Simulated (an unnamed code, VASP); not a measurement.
**Cross-check of ZnO (ZnO, wurtzite, strained to AlN (0001)) between VASP and the unnamed code**

One calculation is typed for both programs; each brings its own data sets. How far apart do they land? Of the first pair: The structure shown is the start of the unnamed-code relaxation below; VASP solves that cell, so the two are compared at the walk's first step.

Main program and level: unnamed code; plane waves, with VASP 6.6.1 beside it; PBE and PBEsol.

### 1. Set-up

The structure is hexagonal, space group P6_3mc (No. 186). Conventional cell: a = 3.112 Å, b = 3.112 Å, c = 5.318 Å, α = 90.00°, β = 90.00°, γ = 120.00°. Nearest to Zn lie 4 O at 1.90 to 2.03 Å. Nearest to O lie 4 Zn at 1.90 to 2.03 Å. Farther neighbours and most contacts between anions are not listed.

### 2. The unnamed code: relaxation, PBE

The unnamed code runs on its default PAW (the set named soft_2) files.

The two programs are compared at the cell with which this relaxation starts, whose forces are those of its first step.

input.yaml

```yaml
crystal:
  lattice:
    - [3.112, 0.0, 0.0]
    - [-1.556, 2.6950710566, 0.0]
    - [0.0, 0.0, 5.3175486154]
  atoms:
    - { symbol: Zn, position: [0.3333333333, 0.6666666667, 0.0] }
    - { symbol: O, position: [0.3333333333, 0.6666666667, 0.382] }
    - { symbol: Zn, position: [0.6666666667, 0.3333333333, 0.5] }
    - { symbol: O, position: [0.6666666667, 0.3333333333, 0.882] }
hamiltonian:
  xc: pbe
kpoints:
  mp_grid: { grid: [12, 12, 6] }
scf:
  occupations: { method: fixed }
  convergence: { dr2_threshold: 1.0e-09 }
output:
  eigenvalues: true
relax:
  cell: { fix: [a, b, alpha, beta, gamma] }
  f_tol: 0.01
  max_steps: 40
checkpoint:
  write: other_face.a.run
  compress: false
  write_wavefunctions: false
```

Started as:

```bash
$ dft run input.yaml --threads 4 --pin off --max-ram 16384MiB --backend cpu --events-out ev --progress --plain --runs-dir out
```

Numbers of over 12 decimals in the logs are rounded to 6 here.

What it wrote:

```text
Warning: relax.cell: scf.convergence.dr2_threshold = 1e-9 eV is looser than the 4e-10 eV advised for a relaxation that steers and ends on the stress (1e-10 eV for each atom of the cell: 4). What an SCF threshold leaves in a stress goes as its square root, and in the free energy as the threshold itself, and one threshold admits the most on a small cell: [figures from the program's tests cut] Set scf.convergence.dr2_threshold to 4e-10 eV or tighter. The threshold is an SCF's pass mark: one that does not reach it within its budget of iterations ends unconverged, or closes short of it on a stop that the run arms, and scf.convergence.dr2_threshold's page says what that costs each kind of run
Engine: dft, x86_64-unknown-linux-gnu
Pseudopotentials: kind: paw
Pseudopotential: Zn, paw, valence charge 12, recommended cutoff 420 eV (normal), Zn.paw
Pseudopotential: O, paw, valence charge 6, recommended cutoff 420 eV (normal), O.paw
Functional definition: PBE
  parameter kappa = 0.804
  parameter beta = 0.066725
  exchange = pbe_x(kappa = kappa, mu = beta*pi^2/3)
  correlation = pbe_c(beta = beta)
Crystal: 4 atoms, lattice volume = 44.599 Å³
Basis set: ecut = 420 eV, 881 PW (Γ), exchange–correlation on 48×48×72 points (8 copies of the dense FFT grid, shifted against one another)
Bands: 22, of which v1, the nominal top of the filled ones, is band 18 counted from 1 (17 counted from 0)
Symmetry: 12 space group operations
Space group: P63mc (ITA 186), of the structure as read, at distance tolerance 3.5e-5 Å
k-points: 76 of 864 (time reversal used)
Non-local potential: Zn, projectors of the file, l = 0: 2, l = 1: 2, l = 2: 3, l = 3: 1
Non-local potential: O, projectors of the file, l = 0: 2, l = 1: 2, l = 2: 1
PAW form: soft (Blöchl's): semilocal exchange-correlation on the pseudo side does not see the compensation charge
PAW one-centre angular grid: Zn, 590 points (default); XC on 64 Gauss nodes
PAW one-centre angular grid: O, 110 points (default); XC on 64 Gauss nodes
Initial density: superposition of atomic densities (neutral atoms: chi_scale 0, normalization atom), corrected by the library's trained network
Initial wavefunctions: pseudopotential atomic-orbital guess
Functional: x = pbe(κ = 0.804, μ = 0.219515), c = pbe(β = 0.066725)
SCF iter   1: F=—  HF=-7773.370065 eV  |F-HF|=—  |Δ(HF+E_count)|=         —  Δρ=1.04e-3  dr2=2.00e-4  ethr=1.77e-3  ⟨swp⟩=5.3  Hψ=6915  notcnv=0  defer=140
preconditioner: auto → Resta (q_TF=auto, 2.633 Å⁻¹)  ε∞=7.4  [insulator: Δε(μ)=0.777 eV  Ē_g=13.207 eV  n_scr=22 (ndim 8)  ℏωp=33.4 eV  f_vac=0.025  ε∞_Penn≈7.4]
SCF iter   2: F=—  HF=-7773.371091 eV  |F-HF|=—  |Δ(HF+E_count)|=   1.03e-3  Δρ=4.39e-4  dr2=2.89e-5  ethr=5.55e-7  ⟨swp⟩=2.5  Hψ=4085  notcnv=0  defer=149
SCF iter   3: F=—  HF=-7773.371213 eV  |F-HF|=—  |Δ(HF+E_count)|=   1.22e-4  Δρ=2.82e-4  dr2=1.81e-5  ethr=8.02e-8  ⟨swp⟩=2.0  Hψ=2917  notcnv=0  defer=58
SCF iter   4: F=—  HF=-7773.371259 eV  |F-HF|=—  |Δ(HF+E_count)|=   4.64e-5  Δρ=1.64e-4  dr2=6.62e-6  ethr=5.03e-8  ⟨swp⟩=2.0  Hψ=2919  notcnv=0  defer=9
SCF iter   5: F=—  HF=-7773.371267 eV  |F-HF|=—  |Δ(HF+E_count)|=   8.52e-6  Δρ=4.93e-5  dr2=9.10e-7  ethr=1.84e-8  ⟨swp⟩=2.0  Hψ=2888  notcnv=0
SCF iter   6: F=—  HF=-7773.371267 eV  |F-HF|=—  |Δ(HF+E_count)|=   1.21e-7  Δρ=1.34e-5  dr2=6.12e-8  ethr=2.53e-9  ⟨swp⟩=2.0  Hψ=2907  notcnv=0
SCF iter   7: F=—  HF=-7773.371267 eV  |F-HF|=—  |Δ(HF+E_count)|=   1.27e-7  Δρ=2.41e-6  dr2=3.03e-9  ethr=1.70e-10  ⟨swp⟩=2.0  Hψ=2851  notcnv=0
SCF iter   8: F=-7773.371267 eV  HF=-7773.371267 eV  |F-HF|=1.88e-10  |Δ(HF+E_count)|=   4.75e-9  Δρ=9.26e-7  dr2=3.01e-10  ethr=2.78e-12  ⟨swp⟩=5.1  Hψ=7411  notcnv=0
SCF 1 converged in 8 iterations: F = -7773.371267 eV  dr2 = 3.01e-10
  greatest PAW one-centre occupation: 0.987 electrons in one spin orbital (limit 2), on the Zn atom at site 2 (counted from 0), in its partial waves of l = 2
relax step   1: F+E_penalty+E_count = -7773.37126749 eV  Δ(F+E_penalty+E_count) = +0.000e0 eV  max|allowed force component| = 7.082e-1 eV/Å  Δτ_max = 0.0000 Å  P = +17.349 GPa  Ω = 44.599 Å³  fix = [a, b, alpha, beta, gamma]  reactions: a +23.058, b +23.058 GPa  (8 SCF iters, accepted)
[...]
relax step   6: F+E_penalty+E_count = -7773.51686975 eV  Δ(F+E_penalty+E_count) = -1.088e-2 eV  max|allowed force component| = 3.815e-3 eV/Å  Δτ_max = 0.0000 Å  P = +8.021 GPa  Ω = 46.315 Å³  fix = [a, b, alpha, beta, gamma]  reactions: a +11.720, b +11.720 GPa  stress off target by 6.22e-1 GPa on what of the cell is left free  SCF on the basis re-selected at this cell (its energy is not comparable with the rows above)  (7 SCF iters)
[...]
relax step   7: F+E_penalty+E_count = -7773.51664595 eV  Δ(F+E_penalty+E_count) = +2.238e-4 eV  max|allowed force component| = 5.841e-5 eV/Å  Δτ_max = 0.0006 Å  P = +7.674 GPa  Ω = 46.403 Å³  energy of the carried Pulay correction = -3.939e-4 eV  fix = [a, b, alpha, beta, gamma]  reactions: a +11.501, b +11.501 GPa  (7 SCF iters, accepted)
[...]
relax step   8: F+E_penalty+E_count = -7773.51701803 eV  Δ(F+E_penalty+E_count) = -3.721e-4 eV  max|allowed force component| = 2.823e-5 eV/Å  Δτ_max = 0.0000 Å  P = +7.678 GPa  Ω = 46.403 Å³  fix = [a, b, alpha, beta, gamma]  reactions: a +11.501, b +11.501 GPa  stress off target by 3.28e-2 GPa on what of the cell is left free  SCF on the basis re-selected at this cell (its energy is not comparable with the rows above)  (4 SCF iters)
basis re-selected at this cell: Δ(F+E_penalty+E_count) = -3.721e-4 eV, ΔP = +0.004 GPa vs the last step (what re-selecting the basis moved, of the pressure what is left beyond the Pulay correction that the steps carried, after the strain that the cell walked since its last selection, with what the two solves' SCF thresholds leave and, on support functions, any second-order correction that the steps lacked; it is no m [...]
SCF converged after 4 iterations
Free energy (F): -7773.517018 eV
Harris-Foulkes:  -7773.517018 eV  (|F-HF|=1.98e-9)
Internal energy: -7773.517018 eV  (E = F + TS)
E sigma→0 (E₀):  -7773.517018 eV
Fermi energy:    7.647654 eV
--- Per-component energies (eV) ---
  E_band       = 75.575956
  E_kinetic    = 612.892792
  E_local      = -3950.115382  (includes V_loc(G=0)·N_el)
  E_nonlocal   = 1335.008843
  E_hartree    = 1623.360498
  E_xc         = -420.487800
  E_vxc        = -290.587980  (∫ρ·V_xc dr)
  E_paw        = -3979.955317  (= ΣΔE_a)
  E_vpaw       = -878.346783  (= ΣTr[D̂ρ^β])
  E_aug_tail   = 0.004162  (compensation charges beyond the density's cutoff)
  E_ewald      = -2994.224813
  E_smearing   = -0.000000  (= −TS)
  E_closure    = -0.000000  (closes the sum)
  Σ components = -7773.517018   (vs F -7773.517018, Δ=0.00e0)
--- Forces (eV/Å), atoms counted from 1 ---
  atom   1  Zn    -0.00000000    -0.00000000    -0.00003126
  atom   2  O      0.00000000     0.00000000     0.00002520
  atom   3  Zn     0.00000000     0.00000000    -0.00003126
  atom   4  O     -0.00000000    -0.00000000     0.00002520
  max |Σ_I F_I| component: 1.21e-5 eV/Å
--- Stress (GPa, compression-positive) ---
       11.500667      -0.000000      -0.000000
       -0.000000      11.500667       0.000000
       -0.000000       0.000000       0.032844
  P = ⅓ Tr σ = 7.6781 GPa (76.781 kbar)
--- Band table (eV; the first three rows and the last of 76) ---
  k-point 0: bands = [... 14 lower, 6.8624, 7.3539, 7.6477, 7.6477, 8.2883, 13.3703, 15.1502, 20.2322]
  k-point 1: bands = [... 14 lower, 6.9157, 6.9157, 7.5956, 7.5956, 8.9386, 12.9201, 15.5618, 19.6547]
  k-point 2: bands = [... 14 lower, 7.0616, 7.0616, 7.4535, 7.4535, 9.9446, 12.0245, 16.3787, 18.5109]
  k-point 75: bands = [... 14 lower, 5.0603, 5.0603, 6.0159, 6.0159, 15.3244, 15.3244, 15.3438, 15.3438]
--- Relaxed structure (6 steps of the walk, 6 accepted, 2 SCFs on fresh bases) ---
  F+E_penalty+E_count = -7773.51701803 eV   max|allowed force component| = 2.823e-5 eV/Å   (the final SCF, on the basis selected at the relaxed cell)
  cell:  # Å, volume = 46.4025 Å³
    - [3.112000, 0, 0]
    - [-1.556000, 2.695071, 0]
    - [0, 0, 5.532635]
  atoms:
    - { symbol: Zn, position: [0.333333, 0.666667, 0.013377] }
    - { symbol: O, position: [0.333333, 0.666667, 0.368623] }
    - { symbol: Zn, position: [0.666667, 0.333333, 0.513377] }
    - { symbol: O, position: [0.666667, 0.333333, 0.868623] }
```

Wall time 9.2 s (4 threads of Intel Xeon 6975P-C (Granite Rapids), shared host); peak memory 0.49 GiB.

### 3. VASP: single point, PBE, start cell, pair 1

The same cell, functional and mesh now go to VASP, with its own data sets.

Lines of VASP's logs that name or quote its potential files are left out.

INCAR

```
SYSTEM = ZnO
PREC = Accurate
ENCUT = 520
EDIFF = 1E-06
NELM = 120
ISMEAR = 0
SIGMA = 0.01
LREAL = .FALSE.
ALGO = Normal
GGA = PE
NBANDS = 24
LORBIT = 11
LWAVE = .FALSE.
LCHARG = .FALSE.
ISIF = 2
LASPH = .TRUE.
GGA_COMPAT = .FALSE.
EFERMI = MIDGAP
KPAR = 2
```

POSCAR

```
ZnO
1.0
    3.1120000000      0.0000000000      0.0000000000
   -1.5560000000      2.6950710000      0.0000000000
    0.0000000000      0.0000000000      5.3175490000
Zn O
2 2
Direct
    0.3333333333      0.6666666667      0.0000000000
    0.6666666667      0.3333333333      0.4999999060
    0.3333333333      0.6666666667      0.3820000530
    0.6666666667      0.3333333333      0.8819999590
```

KPOINTS

```
Automatic mesh
0
Gamma
12 12 6
0 0 0
```

Potentials, in the order of the species: Zn and O (PBE family, release 64).

Started as:

```bash
$ mpirun -np 2 vasp_std
```

What it wrote:

```text
[banner, memory and clock lines left out]
running    2 mpi-ranks, on    1 nodes
 distrk:  each k-point on    1 cores,    2 groups
 distr:  one band on    1 cores,    1 groups

 POSCAR found type information on POSCAR ZnO
 POSCAR found :  2 types and       4 ions
 LDA part: xc-table for (Slater+PW92), standard interpolation
 POSCAR, INCAR and KPOINTS ok, starting setup
 FFT: planning ... GRIDC
 FFT: planning ... GRID_SOFT
 FFT: planning ... GRID
 WAVECAR not read
 entering main loop
       N       E                     dE             d eps       ncg     rms          rms(c)
DAV:   1     0.286626759635E+03    0.28663E+03   -0.18744E+04  3696   0.224E+03
DAV:   2     0.651168684468E+01   -0.28012E+03   -0.26506E+03  3944   0.432E+02
DAV:   3    -0.203941592614E+02   -0.26906E+02   -0.26704E+02  4240   0.141E+02
DAV:   4    -0.207904493611E+02   -0.39629E+00   -0.39608E+00  4192   0.179E+01
DAV:   5    -0.207928036219E+02   -0.23543E-02   -0.23542E-02  4144   0.132E+00    0.166E+01
DAV:   6    -0.173325145191E+02    0.34603E+01   -0.87827E+00  6112   0.654E+01    0.104E+01
DAV:   7    -0.175300449457E+02   -0.19753E+00   -0.28087E+00  3664   0.180E+01    0.606E+00
DAV:   8    -0.175443527819E+02   -0.14308E-01   -0.56839E-01  5528   0.792E+00    0.166E+00
DAV:   9    -0.174931032136E+02    0.51250E-01   -0.12648E-01  5640   0.688E+00    0.303E-01
DAV:  10    -0.174961931948E+02   -0.30900E-02   -0.43986E-02  3664   0.149E+00    0.157E-01
DAV:  11    -0.174960954380E+02    0.97757E-04   -0.10248E-03  5248   0.463E-01    0.384E-02
DAV:  12    -0.174961544275E+02   -0.58989E-04   -0.12491E-04  4320   0.205E-01    0.331E-02
DAV:  13    -0.174961464862E+02    0.79413E-05   -0.27723E-05  5296   0.136E-01    0.113E-02
DAV:  14    -0.174961463540E+02    0.13226E-06   -0.14497E-05  3952   0.347E-02    0.345E-03
DAV:  15    -0.174961459178E+02    0.43618E-06   -0.77407E-07  2448   0.832E-03
   1 F= -.17496146E+02 E0= -.17496146E+02  d E =0.000000E+00
```

OUTCAR, selected parts (step 3):

```text
ion  position               nearest neighbor table
   1  0.333  0.667  0.000-   4 1.90   4 1.90   4 1.90   3 2.03
   2  0.667  0.333  0.500-   3 1.90   3 1.90   3 1.90   4 2.03
   3  0.333  0.667  0.382-   2 1.90   2 1.90   2 1.90   1 2.03
   4  0.667  0.333  0.882-   1 1.90   1 1.90   1 1.90   2 2.03

  LATTYP: Found a hexagonal cell.
 ALAT       =     3.1120000000
 C/A-ratio  =     1.7087239717

 Subroutine GETGRP returns: Found 12 space group operations
 (whereof  6 operations were pure point group operations)

The static configuration has the point symmetry C_3v.
 The point group associated with its full space group is C_6v.

 Found     76 irreducible k-points:

   k-points           NKPTS =     76   k-points in BZ     NKDIM =     76   number of bands    NBANDS=     24

   dimension x,y,z NGX =    24 NGY =   24 NGZ =   40
   dimension x,y,z NGXF=    48 NGYF=   48 NGZF=   80

   ENCUT  =  520.0 eV  38.22 Ry    6.18 a.u.   5.79  5.79  9.89*2*pi/ulx,y,z

   NELECT =      36.0000    total number of electrons

 k-points in reciprocal lattice and weights: Automatic mesh
   0.00000000  0.00000000  0.00000000       0.001
   0.08333333  0.00000000  0.00000000       0.007
   0.16666667 -0.00000000  0.00000000       0.007
   0.25000000  0.00000000  0.00000000       0.007
   0.33333333 -0.00000000  0.00000000       0.007
   0.41666667 -0.00000000  0.00000000       0.007
   0.50000000  0.00000000  0.00000000       0.003
   0.08333333  0.08333333  0.00000000       0.007
   0.16666667  0.08333333  0.00000000       0.014
[...]
0.33333333  0.25000000  0.50000000       0.014
   0.33333333  0.33333333  0.50000000       0.002

 average (electrostatic) potential at core
       1 -35.3084       2 -35.3084       3 -72.7733       4 -72.7733

 E-fermi :   2.2885

 k-point     1 :       0.0000    0.0000    0.0000
  band No.  band energies     occupation
    ...
     14       1.2052      2.00000
     15       1.2052      2.00000
     16       1.5881      2.00000
     17       1.9093      2.00000
     18       1.9093      2.00000
     19       2.6678      0.00000
     20       7.4851      0.00000
     21       9.7037      0.00000
     22      15.0771      0.00000
     23      15.6349      0.00000
    ...

 k-point     2 :       0.0833    0.0000    0.0000
  band No.  band energies     occupation
    ...
     14       0.9163      2.00000
     15       1.1030      2.00000
     16       1.3948      2.00000
     17       1.5780      2.00000
     18       1.8461      2.00000
     19       3.2342      0.00000
     20       7.8012      0.00000
     21       9.7135      0.00000
     22      14.6927      0.00000
     23      15.3337      0.00000
    ...

 k-point     3 :       0.1667   -0.0000    0.0000
  band No.  band energies     occupation
    ...
     14       0.1795      2.00000
     15       0.7611      2.00000
     16       0.8240      2.00000
     17       1.4283      2.00000
     18       1.6689      2.00000
     19       4.1464      0.00000
     20       8.5385      0.00000
     21       9.7663      0.00000
     22      13.3213      0.00000
     23      14.8375      0.00000
    ...

  Total        6.8894371      6.8894369      1.9198068      0.0000000      0.0000000      0.0000000
  in kB      247.4987585    247.4987481     68.9678677      0.0000000      0.0000000      0.0000000
  external PRESSURE =     187.9884581 kB  Pullay stress =       0.0000000 kB

  energy-cutoff  :      520.00
  volume of cell :       44.60
      direct lattice vectors                 reciprocal lattice vectors
     3.112000000  0.000000000  0.000000000     0.321336761  0.185523869  0.000000000
    -1.556000000  2.695071000  0.000000000     0.000000000  0.371047739  0.000000000
     0.000000000  0.000000000  5.317549000     0.000000000  0.000000000  0.188056565

 POSITION                                       TOTAL-FORCE (eV/Angst)
 -----------------------------------------------------------------------------------
     -0.00000      1.79671      0.00000        -0.000000      0.000000      0.756188
      1.55600      0.89836      2.65877         0.000000      0.000000      0.756188
     -0.00000      1.79671      2.03130        -0.000000      0.000000     -0.756188
      1.55600      0.89836      4.69008         0.000000     -0.000000     -0.756188
 -----------------------------------------------------------------------------------
    total drift:                               -0.000001     -0.000001     -0.002210

  FREE ENERGIE OF THE ION-ELECTRON SYSTEM (eV)
  ---------------------------------------------------
  free  energy   TOTEN  =       -17.4961459178 eV

  energy  without entropy=      -17.4961459178  energy(sigma->0) =      -17.49614592

 total charge
# of ion       s       p       d       tot
------------------------------------------
    1        0.482   0.557   9.932  10.971
    2        0.482   0.557   9.932  10.971
    3        1.549   3.500   0.000   5.049
    4        1.549   3.500   0.000   5.049
--------------------------------------------------
tot          4.062   8.115  19.864  32.041

[... 3 further parts left out ...]
```

The run ends at a pressure of 18.80 GPa, with forces up to 0.76 eV/Å.

### 4. Comparison

Known differences besides the potentials themselves: fixed occupations in the unnamed code, narrow Gaussian smearing in VASP; the cutoff is 420 eV in the unnamed code and 520 eV in VASP. Total energies have different zeros and are not compared.

Forces (eV/Å; atoms numbered as in POSCAR):

```csv
atom,"unnamed code x, y, z","VASP x, y, z"
Zn1,"0.000, 0.000, 0.708","0.000, 0.000, 0.756"
Zn2,"0.000, 0.000, 0.708","0.000, 0.000, 0.756"
O3,"0.000, 0.000, -0.708","0.000, 0.000, -0.756"
O4,"0.000, 0.000, -0.708","0.000, 0.000, -0.756"
```

The forces differ by 28 meV/Å r.m.s., which is 6.3 % of the r.m.s. force of 0.437 eV/Å (both taken over all components).

### 5. The unnamed code: relaxation, PBE

This run makes the geometry at which the two programs are then compared. The cell compared in this pair holds 46.40 Å³, against 44.60 Å³ for the pair before.

The structure compared here is the end of the unnamed-code relaxation.

This is the run of step 2 again, met here at its other cell.

(Part 1 of 2 ends here.)

[Lines on the potential files, build, host, timing and source positions are cut from VASP's logs without a mark.]

[Logs are printed without paths, hosts, clocks, repeated set-up lines and the standing remarks that a program may print on its own settings, such as how far it seeks lower states.]

[Hosts, paths, dates, database ids (printed as entryN), source tags and the programs' standing remarks are cut or masked in the printed files.]

[VASP runs that did not converge can be left out without a line of their own.]
